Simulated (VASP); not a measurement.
# NbInSe3 (P4/mbm) in VASP: single point with PBE

Aim: the single point of NbInSe3 with PBE.

Program: VASP 6.6.1. These are calculated values, not measurements. Logs are shortened: lines on timing, memory, paths and dates and some standing lists are left out, and cuts for length are marked.

## 1. The cell of the first run

The structure is tetragonal, space group P4/mbm (No. 127). Conventional cell: a = 7.217 Å, b = 7.217 Å, c = 5.104 Å, α = 90.00°, β = 90.00°, γ = 90.00°. Within 4.5 Å of In (site symmetry mmm) lie 12 Se at 3.31 to 3.94 Å and 8 Nb at 4.42 Å. Within 3.4 Å of Nb (site symmetry 4/m) lie 6 Se at 2.55 to 2.59 Å. Se (site symmetry m2m) has 2 Nb at 2.59 Å and 2 In at 3.31 Å within 3.4 Å. Se (site symmetry 4/m) has 2 Nb at 2.55 Å within 3.4 Å.

## 2. Single point, PBE (atoms displaced along a vibrational mode)

Input file INCAR:

```
SYSTEM = NbInSe3
  ALGO = Normal
  EDIFF = 1E-6
  ENCUT = 520
  GGA = PE
  ISIF = 2
  ISMEAR = 1
  LASPH = .TRUE.
  LCHARG = .TRUE.
  LELF = .TRUE.
  LREAL = .FALSE.
  LVHAR = .TRUE.
  LWAVE = .FALSE.
  NBANDS = 55
  NELM = 60
  PREC = Accurate
  SIGMA = 0.2
```

Input file KPOINTS:

```
k-points
0
G
  8 6 6
  0 0 0
```

Input file POSCAR:

```
NbInSe3
1.0
   -5.1035173521      0.0000000000      0.0000000000
    0.0000000000     -5.1035173521     -5.1035173521
    0.0000000000     -5.1035173521      5.1035173521
In Nb Se
2 2 6
Direct
    0.0000000000      0.5000000000      0.5000000000
    0.0000000000      1.0000000000      1.0000000000
    0.5000000000      0.0000000000      0.5000000000
    0.5000000000      0.5000000000      0.0000000000
    0.5000000000      0.7059127589      0.7059127589
    0.5000000000      0.2940872411      0.2940872411
    0.5000000000      0.7940872411      0.2059127589
    0.5000000000      0.2059127589      0.7940872411
    1.0000000000      0.0000000000      0.5000000000
    1.0000000000      0.5000000000      0.0000000000
```

Potentials or basis: VASP PAW PBE potentials, release 64 (In_d, Nb_sv, Se).

Command:

```sh
cat potpaw_PBE.64/In_d/POTCAR potpaw_PBE.64/Nb_sv/POTCAR potpaw_PBE.64/Se/POTCAR > POTCAR
mpirun -np 1 vasp_std > vasp.out
```

OUTCAR:

```text
SYSTEM = NbInSe3
   EDIFF = 1E-6
   ENCUT = 520
   GGA = PE
   ISIF = 2
   ISMEAR = 1
   LASPH = .TRUE.
   LREAL = .FALSE.
   NELM = 60
   PREC = Accurate

 ion  position               nearest neighbor table
   1  0.000  0.500  0.500-   5 3.31   6 3.31   5 3.31   6 3.31
   2  0.000  0.000  0.000-   7 3.31   8 3.31   7 3.31   8 3.31
   3  0.500  0.000  0.500-   9 2.55   9 2.55   7 2.59   8 2.59   5 2.59   6 2.59
   4  0.500  0.500  0.000-  10 2.55  10 2.55   7 2.59   8 2.59   5 2.59   6 2.59
   5  0.500  0.706  0.706-   3 2.59   4 2.59   1 3.31   1 3.31
   6  0.500  0.294  0.294-   3 2.59   4 2.59   1 3.31   1 3.31
   7  0.500  0.794  0.206-   3 2.59   4 2.59   2 3.31   2 3.31
   8  0.500  0.206  0.794-   3 2.59   4 2.59   2 3.31   2 3.31
   9  0.000  0.000  0.500-   3 2.55   3 2.55
  10  0.000  0.500  0.000-   4 2.55   4 2.55

  LATTYP: Found a simple tetragonal cell.
 ALAT       =     7.2174634551
 C/A-ratio  =     0.7071067812

  Lattice vectors:

 A1 = (   0.0000000000,  -5.1035173521,  -5.1035173521)
 A2 = (   0.0000000000,  -5.1035173521,   5.1035173521)
 A3 = (  -5.1035173521,   0.0000000000,   0.0000000000)

Analysis of symmetry for initial positions (statically):
=====================================================================
 Subroutine PRICEL returns:
 Original cell was already a primitive cell.

 Routine SETGRP: Setting up the symmetry group for a
 simple tetragonal supercell.

 Subroutine GETGRP returns: Found 16 space group operations
 (whereof  8 operations were pure point group operations)
 out of a pool of 16 trial point group operations.

The static configuration has the point symmetry D_2h.
 The point group associated with its full space group is D_4h.

Analysis of symmetry for dynamics (positions and initial velocities):
=====================================================================
 Subroutine PRICEL returns:
 Original cell was already a primitive cell.

 Routine SETGRP: Setting up the symmetry group for a
 simple tetragonal supercell.

 Subroutine GETGRP returns: Found 16 space group operations
 (whereof  8 operations were pure point group operations)
 out of a pool of 16 trial point group operations.

The dynamic configuration has the point symmetry D_2h.
 The point group associated with its full space group is D_4h.

 Subroutine INISYM returns: Found 16 space group operations
 (whereof  8 operations are pure point group operations),
 and found     1 'primitive' translations

----------------------------------------------------------------------------------------

                                     Primitive cell

  volume of cell :     265.8513

  direct lattice vectors                    reciprocal lattice vectors
    -5.103517352  0.000000000  0.000000000    -0.195943294  0.000000000  0.000000000
     0.000000000 -5.103517352 -5.103517352     0.000000000 -0.097971647 -0.097971647
     0.000000000 -5.103517352  5.103517352     0.000000000 -0.097971647  0.097971647

  length of vectors
     5.103517352  7.217463455  7.217463455     0.195943294  0.138552832  0.138552832

  position of ions in fractional coordinates (direct lattice)
     0.000000000  0.500000000  0.500000000
     0.000000000  0.000000000  0.000000000
     0.500000000  0.000000000  0.500000000
     0.500000000  0.500000000  0.000000000
     0.500000000  0.705912759  0.705912759
     0.500000000  0.294087241  0.294087241
     0.500000000  0.794087241  0.205912759
     0.500000000  0.205912759  0.794087241
     0.000000000  0.000000000  0.500000000
     0.000000000  0.500000000  0.000000000

  ion indices of the primitive-cell ions
   primitive index   ion index
                 1           1
                 2           2
                 3           3
                 4           4
                 5           5
                 6           6
                 7           7
                 8           8
                 9           9
                10          10

----------------------------------------------------------------------------------------

 KPOINTS: k-points

Automatic generation of k-mesh.
 Grid dimensions read from file:
 generate k-points for:    8    6    6

 Generating k-lattice:

  Cartesian coordinates                     Fractional coordinates (reciprocal lattice)
    -0.024492912  0.000000000  0.000000000     0.125000000  0.000000000  0.000000000
     0.000000000 -0.016328608 -0.016328608     0.000000000  0.166666667  0.000000000
     0.000000000 -0.016328608  0.016328608     0.000000000  0.000000000  0.166666667

  Length of vectors
     0.024492912  0.023092139  0.023092139

  Shift w.r.t. Gamma in fractional coordinates (k-lattice)
     0.000000000  0.000000000  0.000000000

 Subroutine IBZKPT returns following result:
 ===========================================

 Found     50 irreducible k-points:

 Following reciprocal coordinates:
            Coordinates               Weight
  0.000000  0.000000  0.000000      1.000000
  0.125000  0.000000  0.000000      2.000000
  0.250000  0.000000  0.000000      2.000000
  0.375000  0.000000  0.000000      2.000000
  0.500000  0.000000  0.000000      1.000000
  0.000000  0.166667  0.000000      4.000000
[... 16 lines left out ...]
  0.250000  0.166667  0.166667      8.000000
  0.375000  0.166667  0.166667      8.000000
 [... further k-points ...]
   k-points           NKPTS =     50   k-points in BZ     NKDIM =     50   number of bands    NBANDS=     55
   number of dos      NEDOS =    301   number of ions     NIONS =     10
   total plane-waves  NPLWV = 116640
   dimension x,y,z NGX =    40 NGY =   54 NGZ =   54
   dimension x,y,z NGXF=    80 NGYF=  108 NGZF=  108
   ions per type =               2   2   6
   NGX,Y,Z   is equivalent  to a cutoff of  13.03, 12.44, 12.44 a.u.
   NGXF,Y,Z  is equivalent  to a cutoff of  26.06, 24.88, 24.88 a.u.
 SYSTEM =  NbInSe3
   PREC   = accura    normal or accurate (medium, high low for compatibility)
   ISTART =      0    job   : 0-new  1-cont  2-samecut
   ICHARG =      2    charge: 1-file 2-atom 10-const
   ISPIN  =      1    spin polarized calculation?
   LNONCOLLINEAR =      F non collinear calculations
   LSORBIT =      F    spin-orbit coupling
   LASPH  =      T    aspherical Exc in radial PAW
   ENCUT  =  520.0 eV  38.22 Ry    6.18 a.u.   9.49 13.42 13.42*2*pi/ulx,y,z
   NELM   =     60;   NELMIN=  2; NELMDL= -5     # of ELM steps
   EDIFF  = 0.1E-05   stopping-criterion for ELM
   LREAL  =      F    real-space projection
   EDIFFG = 0.1E-04   stopping-criterion for IOM
   NSW    =      0    number of steps for IOM
   IBRION =     -1    ionic relax: 0-MD 1-quasi-New 2-CG
   NFREE  =      0    steps in history (QN), initial steepest desc. (CG)
   ISIF   =      2    stress and relaxation
   ISYM   =      2    0-nonsym 1-usesym 2-fastsym
   POTIM  = 0.5000    time-step for ionic-motion
   TEBEG  =    0.0;   TEEND  =   0.0 temperature during run
   PSTRESS=    0.0 pullay stress
   NELECT =      88.0000    total number of electrons
   NUPDOWN=      -1.0000    fix difference up-down
   EMIN   =  10.00;   EMAX   =-10.00  energy-range for DOS
   EFERMI =   0.00;   METHOD = LEGACY
   ISMEAR =     1;   SIGMA  =   0.20  broadening in eV -4-tet -1-fermi 0-gaus
   EFERMI_NEDOS =   21; number of points for ismear=-14 and -15
   IALGO  =     38    algorithm
   IMIX   =      4    mixing-type and parameters
     AMIX     =   0.40;   BMIX     =  1.00
     AMIX_MAG =   1.60;   BMIX_MAG =  1.00
  volume/ion in A,a.u.               =      26.59       179.41
  Fermi-wavevector in a.u.,A,eV,Ry     =   1.132460  2.140039 17.448998  1.282465
  Thomas-Fermi vector in A             =   2.269161
   LORBIT       =      0    0 simple, 1 ext, 2 COOP (PROOUT), +10 PAW based schemes
   GGA     = PE    functional components
   LHFCALC =     F    Hartree Fock is set to
   AEXX    =    0.0000 exact exchange contribution
   IVDW    =     0    specifies the selected vdW correction
   LEPSILON=     F    determine dielectric tensor
   LRPA    =     F    only Hartree local field effects (RPA)
 non-spin polarized calculation
 Methfessel and Paxton  Order N= 1 SIGMA  =   0.20
  energy-cutoff  :      520.00
  volume of cell :      265.85
 maximum number of plane-waves:      7251
 NGX is ok and might be reduce to    40
   NGX = 19   NGY = 27   NGZ = 27

 number of electron      88.0000011 magnetization

 Free energy of the ion-electron system (eV)
  ---------------------------------------------------
  ext. energy  EPLUGINS =         0.00000000
  ---------------------------------------------------
  free energy    TOTEN  =       -50.78289176 eV

  energy without entropy =      -50.77662259  energy(sigma->0) =      -50.78080203

 E-fermi :   4.3010     XC(G=0):  -9.4752

 val. band max:        4.2995442166   @ k =   0.1250   0.1667   0.0000
 cond. band min:       4.3038129054   @ k =   0.5000   0.5000   0.1667
 fundamental gap:      0.0042686889
 Fermi energy:         4.3009659387

 k-point     1 :       0.0000    0.0000    0.0000
  band No.  band energies     occupation
      1     -51.6784      2.00000
      2     -51.6783      2.00000
      3     -27.7269      2.00000
      4     -27.7263      2.00000
      5     -27.7200      2.00000
      6     -27.7200      2.00000
[... 47 lines left out ...]
     54       7.1702     -0.00000
     55       8.2661     -0.00000

 k-point     2 :       0.1250    0.0000    0.0000
  band No.  band energies     occupation
      1     -51.6784      2.00000
      2     -51.6783      2.00000
      3     -27.7276      2.00000
      4     -27.7270      2.00000
      5     -27.7199      2.00000
      6     -27.7199      2.00000
[... 47 lines left out ...]
     54       7.5639     -0.00000
     55       8.3859      0.00000
[... 1216 lines left out ...]
     54       7.9213     -0.00000
     55       8.1415     -0.00000

 k-point    24 :       0.3750    0.1667    0.1667
  band No.  band energies     occupation
      1     -51.6784      2.00000
      2     -51.6784      2.00000
      3     -27.7307      2.00000
      4     -27.7303      2.00000
      5     -27.7197      2.00000
      6     -27.7185      2.00000
[... 47 lines left out ...]
     54       7.7582     -0.00000
     55       8.3673      0.00000

 [... further k-points ...]

------------------------ aborting loop because EDIFF is reached ----------------------------------------

  FORCE on cell =-STRESS in cart. coord.  units (eV):
  Direction    XX          YY          ZZ          XY          YZ          ZX
  --------------------------------------------------------------------------------------
  -------------------------------------------------------------------------------------
  Total       -1.4994927     -2.8404418     -2.8404418      0.0000000     -0.0000000      0.0000000
  in kB       -9.0368309    -17.1181844    -17.1181844      0.0000000     -0.0000000      0.0000000
  external PRESSURE =     -14.4243999 kB  Pullay stress =       0.0000000 kB

 VOLUME and BASIS-vectors are now :
 -----------------------------------------------------------------------------
  energy-cutoff  :      520.00
  volume of cell :      265.85
      direct lattice vectors                 reciprocal lattice vectors
    -5.103517352  0.000000000  0.000000000    -0.195943294  0.000000000  0.000000000
     0.000000000 -5.103517352 -5.103517352     0.000000000 -0.097971647 -0.097971647
     0.000000000 -5.103517352  5.103517352     0.000000000 -0.097971647  0.097971647

 POSITION                                       TOTAL-FORCE (eV/Angst)
 -----------------------------------------------------------------------------------
      0.00000     -5.10352      0.00000         0.000000      0.000000     -0.000000
      0.00000      0.00000      0.00000         0.000000      0.000000     -0.000000
     -2.55176     -2.55176      2.55176         0.000000      0.000000     -0.000000
     -2.55176     -2.55176     -2.55176         0.000000      0.000000     -0.000000
     -2.55176     -7.20528      0.00000         0.000000      0.263703     -0.000000
     -2.55176     -3.00176      0.00000         0.000000     -0.263703     -0.000000
     -2.55176     -5.10352     -3.00176         0.000000      0.000000     -0.263703
     -2.55176     -5.10352      3.00176         0.000000      0.000000      0.263703
      0.00000     -2.55176      2.55176         0.000000      0.000000     -0.000000
      0.00000     -2.55176     -2.55176         0.000000      0.000000     -0.000000
 -----------------------------------------------------------------------------------
    total drift:                               -0.000000      0.000000     -0.000000

  FREE ENERGIE OF THE ION-ELECTRON SYSTEM (eV)
  ---------------------------------------------------
  free  energy   TOTEN  =       -50.7828917580 eV

  energy  without entropy=      -50.7766225866  energy(sigma->0) =      -50.78080203
```

It took 9.7 min on 1 thread of AMD EPYC 9R45 (Zen 5), shared host; peak memory 0.7 GiB.

What came out:

```yaml
Free_energy: -50.7829 eV
Pressure: -1.4 GPa
Largest_force: 0.264 eV/Å
Band_gap_on_the_k_mesh: zero (bands 44 and 45 overlap by 0.81 eV)
```

Forces in eV/Å, atoms in the order of the input:
```
In   0.000  0.000  0.000
In   0.000  0.000  0.000
Nb   0.000  0.000  0.000
Nb   0.000  0.000  0.000
Se   0.000  0.264  0.000
Se   0.000 -0.264  0.000
Se   0.000  0.000 -0.264
Se   0.000  0.000  0.264
Se   0.000  0.000  0.000
Se   0.000  0.000  0.000
```

Caveat: the cell differs from its parent crystal (atoms displaced along a vibrational mode); spin-orbit coupling is left out, which moves the levels of the heavy elements.
